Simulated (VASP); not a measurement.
# BaO (Fm-3m) in VASP: single point with LDA

Aim: the single point of BaO with LDA.

All numbers are computed with VASP 6.6.1; they aren't measurements. Logs are shortened: lines on timing, memory, paths and dates and some standing lists are left out, and cuts for length are marked.

### Step 1. The cell of the first run

Symmetry: Fm-3m, No. 225, cubic system. The conventional cell has a = 5.434 Å, b = 5.434 Å, c = 5.434 Å, α = 90.00°, β = 90.00°, γ = 90.00°. Within 3.6 Å of O (site symmetry m-3m) lie 6 Ba at 2.72 Å. Ba (site symmetry m-3m) has 6 O at 2.72 Å within 3.6 Å.

### Step 2. Single point, LDA

The input, INCAR:

```
SYSTEM = BaO
PREC = Accurate ; ENCUT = 520
EDIFF = 1E-7 ; ISMEAR = 0
SIGMA = 0.01 ; LREAL = .FALSE.
LASPH = .TRUE. ; NELM = 100
ALGO = Normal ; ISIF = 2
LWAVE = .FALSE. ; LCHARG = .FALSE.
GGA = CA ; NBANDS = 42
```

The input, KPOINTS:

```
Automatic mesh
0
G
  6 6 6
  0 0 0
```

The input, POSCAR:

```
BaO
1.0
    5.4341997954      0.0000000000      0.0000000000
    0.0000000000      5.4341997954      0.0000000000
    0.0000000000      0.0000000000      5.4341997954
O Ba
4 4
Direct
    0.5000000000      0.5000000000      0.5000000000
    0.0000000000      0.0000000000      0.5000000000
    0.0000000000      0.5000000000      0.0000000000
    0.5000000000      0.0000000000      0.0000000000
    0.0000000000      0.0000000000      0.0000000000
    0.5000000000      0.5000000000      0.0000000000
    0.5000000000      0.0000000000      0.5000000000
    0.0000000000      0.5000000000      0.5000000000
```

Potentials or basis: VASP PAW LDA potentials, release 64 (O, Ba_sv).

Started as:

```bash
cat potpaw_LDA.64/O/POTCAR potpaw_LDA.64/Ba_sv/POTCAR > POTCAR
mpirun -np 1 vasp_std > vasp.out
```

OUTCAR:

```text
SYSTEM = BaO
   PREC = Accurate
   ENCUT = 520
   EDIFF = 1E-7
   ISMEAR = 0
   LREAL = .FALSE.
   LASPH = .TRUE.
   NELM = 100
   ISIF = 2
   GGA = CA

 ion  position               nearest neighbor table
   1  0.500  0.500  0.500-   6 2.72   7 2.72   8 2.72   6 2.72   7 2.72   8 2.72
   2  0.000  0.000  0.500-   5 2.72   7 2.72   8 2.72   5 2.72   8 2.72   7 2.72
   3  0.000  0.500  0.000-   5 2.72   6 2.72   8 2.72   8 2.72   5 2.72   6 2.72
   4  0.500  0.000  0.000-   5 2.72   6 2.72   7 2.72   7 2.72   6 2.72   5 2.72
   5  0.000  0.000  0.000-   2 2.72   3 2.72   4 2.72   2 2.72   3 2.72   4 2.72   6 3.84   7 3.84
                             8 3.84   7 3.84   6 3.84   8 3.84   8 3.84   8 3.84   6 3.84   7 3.84
   6  0.500  0.500  0.000-   1 2.72   3 2.72   4 2.72   1 2.72   4 2.72   3 2.72   5 3.84   7 3.84
                             8 3.84   7 3.84   5 3.84   7 3.84   7 3.84   8 3.84   5 3.84   8 3.84
   7  0.500  0.000  0.500-   1 2.72   2 2.72   4 2.72   4 2.72   1 2.72   2 2.72   5 3.84   5 3.84
                             6 3.84   6 3.84   6 3.84   8 3.84   6 3.84   8 3.84   5 3.84   8 3.84
   8  0.000  0.500  0.500-   1 2.72   2 2.72   3 2.72   3 2.72   2 2.72   1 2.72   5 3.84   5 3.84
                             6 3.84   6 3.84   5 3.84   7 3.84   5 3.84   7 3.84   6 3.84   7 3.84

  LATTYP: Found a simple cubic cell.
 ALAT       =     5.4341997954

  Lattice vectors:

 A1 = (   5.4341997954,   0.0000000000,   0.0000000000)
 A2 = (   0.0000000000,   5.4341997954,   0.0000000000)
 A3 = (   0.0000000000,   0.0000000000,   5.4341997954)

Analysis of symmetry for initial positions (statically):
=====================================================================
 Subroutine PRICEL returns following result:

  LATTYP: Found a face centered cubic cell.
 ALAT       =     5.4341997954

  Lattice vectors:

 A1 = (   2.7170998977,  -2.7170998977,   0.0000000000)
 A2 = (   2.7170998977,   0.0000000000,   2.7170998977)
 A3 = (   0.0000000000,  -2.7170998977,   2.7170998977)

   4 primitive cells build up your supercell.

 Routine SETGRP: Setting up the symmetry group for a
 simple cubic supercell.

 Subroutine GETGRP returns: Found 48 space group operations
[... 5 lines left out ...]
Analysis of symmetry for dynamics (positions and initial velocities):
=====================================================================
 Subroutine PRICEL returns following result:

  LATTYP: Found a face centered cubic cell.
 ALAT       =     5.4341997954

  Lattice vectors:

 A1 = (   2.7170998977,  -2.7170998977,   0.0000000000)
 A2 = (   2.7170998977,   0.0000000000,   2.7170998977)
 A3 = (   0.0000000000,  -2.7170998977,   2.7170998977)

   4 primitive cells build up your supercell.

 Routine SETGRP: Setting up the symmetry group for a
 simple cubic supercell.

 Subroutine GETGRP returns: Found 48 space group operations
[... 5 lines left out ...]
 Subroutine INISYM returns: Found 48 space group operations
 (whereof 48 operations are pure point group operations),
 and found     4 'primitive' translations

----------------------------------------------------------------------------------------

                                     Primitive cell

  volume of cell :      40.1187

  direct lattice vectors                    reciprocal lattice vectors
     2.717099898 -2.717099898  0.000000000     0.184019734 -0.184019734 -0.184019734
     2.717099898  0.000000000  2.717099898     0.184019734  0.184019734  0.184019734
     0.000000000 -2.717099898  2.717099898    -0.184019734 -0.184019734  0.184019734

  length of vectors
     3.842559526  3.842559526  3.842559526     0.318731529  0.318731529  0.318731529

  position of ions in fractional coordinates (direct lattice)
     0.500000000  0.500000000  0.500000000
     0.000000000  0.000000000  0.000000000

  ion indices of the primitive-cell ions
   primitive index   ion index
                 1           1
                 2           7

----------------------------------------------------------------------------------------

 KPOINTS: Automatic mesh

Automatic generation of k-mesh.
 Grid dimensions read from file:
 generate k-points for:    6    6    6

 Generating k-lattice:

  Cartesian coordinates                     Fractional coordinates (reciprocal lattice)
     0.030669956  0.000000000  0.000000000     0.166666667  0.000000000  0.000000000
     0.000000000  0.030669956  0.000000000     0.000000000  0.166666667  0.000000000
     0.000000000  0.000000000  0.030669956     0.000000000  0.000000000  0.166666667

  Length of vectors
     0.030669956  0.030669956  0.030669956

  Shift w.r.t. Gamma in fractional coordinates (k-lattice)
     0.000000000  0.000000000  0.000000000

 Subroutine IBZKPT returns following result:
 ===========================================

 Found     20 irreducible k-points:

 Following reciprocal coordinates:
            Coordinates               Weight
  0.000000  0.000000  0.000000      1.000000
  0.166667  0.000000  0.000000      6.000000
  0.333333  0.000000  0.000000      6.000000
  0.500000  0.000000  0.000000      3.000000
  0.166667  0.166667  0.000000     12.000000
  0.333333  0.166667  0.000000     24.000000
[... 12 lines left out ...]
  0.500000  0.500000  0.333333      6.000000
  0.500000  0.500000  0.500000      1.000000
   k-points           NKPTS =     20   k-points in BZ     NKDIM =     20   number of bands    NBANDS=     42
   number of dos      NEDOS =    301   number of ions     NIONS =      8
   total plane-waves  NPLWV =  64000
   dimension x,y,z NGX =    40 NGY =   40 NGZ =   40
   dimension x,y,z NGXF=    80 NGYF=   80 NGZF=   80
   ions per type =               4   4
   NGX,Y,Z   is equivalent  to a cutoff of  12.24, 12.24, 12.24 a.u.
   NGXF,Y,Z  is equivalent  to a cutoff of  24.47, 24.47, 24.47 a.u.
 SYSTEM =  BaO
   PREC   = accura    normal or accurate (medium, high low for compatibility)
   ISTART =      0    job   : 0-new  1-cont  2-samecut
   ICHARG =      2    charge: 1-file 2-atom 10-const
   ISPIN  =      1    spin polarized calculation?
   LNONCOLLINEAR =      F non collinear calculations
   LSORBIT =      F    spin-orbit coupling
   LASPH  =      T    aspherical Exc in radial PAW
   ENCUT  =  520.0 eV  38.22 Ry    6.18 a.u.  10.10 10.10 10.10*2*pi/ulx,y,z
   NELM   =    100;   NELMIN=  2; NELMDL= -5     # of ELM steps
   EDIFF  = 0.1E-06   stopping-criterion for ELM
   LREAL  =      F    real-space projection
   EDIFFG = 0.1E-05   stopping-criterion for IOM
   NSW    =      0    number of steps for IOM
   IBRION =     -1    ionic relax: 0-MD 1-quasi-New 2-CG
   NFREE  =      0    steps in history (QN), initial steepest desc. (CG)
   ISIF   =      2    stress and relaxation
   ISYM   =      2    0-nonsym 1-usesym 2-fastsym
   POTIM  = 0.5000    time-step for ionic-motion
   TEBEG  =    0.0;   TEEND  =   0.0 temperature during run
   PSTRESS=    0.0 pullay stress
   NELECT =      64.0000    total number of electrons
   NUPDOWN=      -1.0000    fix difference up-down
   EMIN   =  10.00;   EMAX   =-10.00  energy-range for DOS
   EFERMI =   0.00;   METHOD = LEGACY
   ISMEAR =     0;   SIGMA  =   0.01  broadening in eV -4-tet -1-fermi 0-gaus
   EFERMI_NEDOS =   21; number of points for ismear=-14 and -15
   IALGO  =     38    algorithm
   IMIX   =      4    mixing-type and parameters
     AMIX     =   0.40;   BMIX     =  1.00
     AMIX_MAG =   1.60;   BMIX_MAG =  1.00
  volume/ion in A,a.u.               =      20.06       135.37
  Fermi-wavevector in a.u.,A,eV,Ry     =   1.205034  2.277184 19.757107  1.452106
  Thomas-Fermi vector in A             =   2.340742
   LORBIT       =      0    0 simple, 1 ext, 2 COOP (PROOUT), +10 PAW based schemes
   GGA     = CA    functional components
   LHFCALC =     F    Hartree Fock is set to
   AEXX    =    0.0000 exact exchange contribution
   IVDW    =     0    specifies the selected vdW correction
   LEPSILON=     F    determine dielectric tensor
   LRPA    =     F    only Hartree local field effects (RPA)
 non-spin polarized calculation
 Gauss-broadening in eV      SIGMA  =   0.01
  energy-cutoff  :      520.00
  volume of cell :      160.47
 maximum number of plane-waves:      4385
   NGX = 21   NGY = 21   NGZ = 21

 number of electron      63.9999971 magnetization

 Free energy of the ion-electron system (eV)
  ---------------------------------------------------
  ext. energy  EPLUGINS =         0.00000000
  ---------------------------------------------------
  free energy    TOTEN  =       -52.41237687 eV

  energy without entropy =      -52.41237687  energy(sigma->0) =      -52.41237687

 E-fermi :   2.0788     XC(G=0): -10.3311

 val. band max:        1.9692516985   @ k =   0.0000   0.0000   0.0000
 cond. band min:       3.5662460060   @ k =   0.0000   0.0000   0.0000
 fundamental gap:      1.5969943074
 Fermi energy:         2.0788373958

 k-point     1 :       0.0000    0.0000    0.0000
  band No.  band energies     occupation
      1     -23.8233      2.00000
      2     -23.3954      2.00000
      3     -23.3954      2.00000
      4     -23.3954      2.00000
      5     -13.1606      2.00000
      6     -13.1606      2.00000
[... 34 lines left out ...]
     41       8.1275      0.00000
     42       8.1275      0.00000

 k-point     2 :       0.1667    0.0000    0.0000
  band No.  band energies     occupation
      1     -23.7949      2.00000
      2     -23.4242      2.00000
      3     -23.3935      2.00000
      4     -23.3935      2.00000
      5     -13.2288      2.00000
      6     -13.2288      2.00000
[... 34 lines left out ...]
     41       8.4114      0.00000
     42       8.4114      0.00000

 k-point     3 :       0.3333    0.0000    0.0000
  band No.  band energies     occupation
      1     -23.7169      2.00000
      2     -23.5027      2.00000
      3     -23.3897      2.00000
      4     -23.3897      2.00000
      5     -13.3556      2.00000
      6     -13.3556      2.00000
[... 717 lines left out ...]
      4     -23.4862      2.00000
      5     -13.8050      2.00000
      6     -13.8050      2.00000
[... 34 lines left out ...]
     41       9.0939      0.00000
     42       9.0939      0.00000

 k-point    20 :       0.5000    0.5000    0.5000
  band No.  band energies     occupation
      1     -23.4840      2.00000
      2     -23.4840      2.00000
      3     -23.4840      2.00000
      4     -23.4840      2.00000
      5     -13.8643      2.00000
      6     -13.8643      2.00000
[... 34 lines left out ...]
     41       9.2468      0.00000
     42       9.2468      0.00000

------------------------ aborting loop because EDIFF is reached ----------------------------------------

  FORCE on cell =-STRESS in cart. coord.  units (eV):
  Direction    XX          YY          ZZ          XY          YZ          ZX
  --------------------------------------------------------------------------------------
  -------------------------------------------------------------------------------------
  Total        2.2781754      2.2781754      2.2781754     -0.0000000     -0.0000000     -0.0000000
  in kB       22.7452619     22.7452619     22.7452619     -0.0000000     -0.0000000     -0.0000000
  external PRESSURE =      22.7452619 kB  Pullay stress =       0.0000000 kB

 VOLUME and BASIS-vectors are now :
 -----------------------------------------------------------------------------
  energy-cutoff  :      520.00
  volume of cell :      160.47
      direct lattice vectors                 reciprocal lattice vectors
     5.434199795  0.000000000  0.000000000     0.184019734  0.000000000  0.000000000
     0.000000000  5.434199795  0.000000000     0.000000000  0.184019734  0.000000000
     0.000000000  0.000000000  5.434199795     0.000000000  0.000000000  0.184019734

 POSITION                                       TOTAL-FORCE (eV/Angst)
 -----------------------------------------------------------------------------------
      2.71710      2.71710      2.71710        -0.000000      0.000000     -0.000000
      0.00000      0.00000      2.71710         0.000000     -0.000000      0.000000
      0.00000      2.71710      0.00000         0.000000      0.000000     -0.000000
      2.71710      0.00000      0.00000        -0.000000      0.000000      0.000000
      0.00000      0.00000      0.00000        -0.000000     -0.000000      0.000000
      2.71710      2.71710      0.00000        -0.000000      0.000000     -0.000000
      2.71710      0.00000      2.71710         0.000000     -0.000000      0.000000
      0.00000      2.71710      2.71710         0.000000     -0.000000     -0.000000
 -----------------------------------------------------------------------------------
    total drift:                                0.000000      0.000000     -0.000000

  FREE ENERGIE OF THE ION-ELECTRON SYSTEM (eV)
  ---------------------------------------------------
  free  energy   TOTEN  =       -52.4123768690 eV

  energy  without entropy=      -52.4123768690  energy(sigma->0) =      -52.41237687
```

Wall time 3.7 min (1 thread of Intel Xeon 8259CL, shared host); peak memory 0.26 GiB.

What came out:

* Free energy: -52.4124 eV
* Pressure: 2.3 GPa
* Band gap on the k mesh: 1.60 eV

Levels at points of the mesh, in eV from the valence-band top:
```csv
k point,band 29,band 30,band 31,band 32,band 33,band 34,band 35,band 36
"(0.00, 0.00, 0.00)",-0.26,0.00,0.00,0.00,1.60,1.60,1.60,3.56
"(0.50, 0.00, 0.00)",-0.26,-0.26,-0.26,-0.26,2.67,2.67,4.45,4.45
"(0.50, 0.50, 0.00)",-0.50,-0.50,-0.50,-0.50,4.61,4.61,4.61,4.61
"(0.50, 0.50, 0.50)",-1.80,-1.80,-1.80,-1.80,4.86,4.86,4.86,4.86
```

Caveat: spin-orbit coupling is left out, which moves the levels of the heavy elements. LDA gaps usually lie below the measured ones, often by a third to a half.
